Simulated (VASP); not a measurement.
VASP runs on InF$_{3}$ (space group R-3c) share one base input (LDA (Ceperley-Alder, Perdew-Zunger), plane waves, VASP's LDA PAW potentials (set 64)) and change the settings named in each case.

### KPOINTS
```
Automatic mesh
0
Gamma
5 5 5
0 0 0
```

POSCAR:
```
InF3
4.9075070
  0.5302366354   0.3061322174   1.0000000000
 -0.5302366354   0.3061322174   1.0000000000
  0.0000000000  -0.6122644349   1.0000000000
In F
2 6
Cartesian
  0.0000000000   0.0000000000   1.5000000000
  0.0000000000   0.0000000000   0.0000000000
 -0.1878575376   0.2868856849   1.2500000000
  0.1878575376  -0.2868856849   1.7500000000
 -0.1545215603  -0.3061322174   1.2500000000
  0.1545215603   0.3061322174   1.7500000000
  0.3423790979   0.0192465325   1.2500000000
 -0.3423790979  -0.0192465325   1.7500000000
```

**INCAR**
```
! general
SYSTEM   =  InF3
PREC     =  Accurate
ENCUT    =  400
LREAL    =  .False.
LASPH    =  .True.

! electronic loop
EDIFF    =  1E-6
NELM     =  100
ALGO     =  Normal
LMAXMIX  =  4

! smearing
ISMEAR   =  -1
SIGMA    =  0.05

! ions
ISIF     =  2

! output
LWAVE    =  .False.
LCHARG   =  .False.
```

POTCAR, in this order: In_d F (LDA.64 set). Program: vasp_std.

```
change                                                                                                                                                                                      E(σ→0) (eV/atom)  pressure (GPa)  largest force (eV/Å)
------------------------------------------------------------------------------------------------------------------------------------------------------------------------------------------  ----------------  --------------  --------------------
base run                                                                                                                                                                                             -5.0489          -13.11                 0.189
GGA = PS, POTCAR In_d F (PBE.64 set)                                                                                                                                                                 -4.7080           -8.96                 0.025
GGA_COMPAT = .FALSE., LNONCOLLINEAR = .TRUE., LSORBIT = .TRUE., MAGMOM = 0.0 0.0 0.0 0.0 0.0 0.0 0.0 0.0 0.0 0.0 0.0 0.0 0.0 0.0 0.0 0.0 0.0 0.0 0.0 0.0 0.0 0.0 0.0 0.0, program vasp_ncl           -5.0559             ___                   ___
KPOINTS 6×6×6 Γ-centred mesh                                                                                                                                                                         -5.0493          -13.08                 0.189
```

### Question
Fill in the missing entries.

### Answer

- GGA_COMPAT = .FALSE., LNONCOLLINEAR = .TRUE., LSORBIT = .TRUE., MAGMOM = 0.0 0.0 0.0 0.0 0.0 0.0 0.0 0.0 0.0 0.0 0.0 0.0 0.0 0.0 0.0 0.0 0.0 0.0 0.0 0.0 0.0 0.0 0.0 0.0, program vasp_ncl, pressure (GPa): -13.13
- GGA_COMPAT = .FALSE., LNONCOLLINEAR = .TRUE., LSORBIT = .TRUE., MAGMOM = 0.0 0.0 0.0 0.0 0.0 0.0 0.0 0.0 0.0 0.0 0.0 0.0 0.0 0.0 0.0 0.0 0.0 0.0 0.0 0.0 0.0 0.0 0.0 0.0, program vasp_ncl, largest force (eV/Å): 0.190

Energies of different potentials or functionals have different zeros.  Unless said otherwise, spin-orbit coupling is left out, though it shifts the bands of the heavy elements here. At 400 eV the pressure can carry a Pulay error.

Left out are runs that ran out of time, are held back, or changed the cell or the kind of run, fixed moments of cells without a moment, rows past the twelfth, gaps on odd meshes, pressures of charged cells and columns that move by less than the noise.

The structure comes from a computed database's InF3 entry (R-3c); how it stands against other phases isn't given here. The cell was not relaxed at this level, forces remain on its atoms.
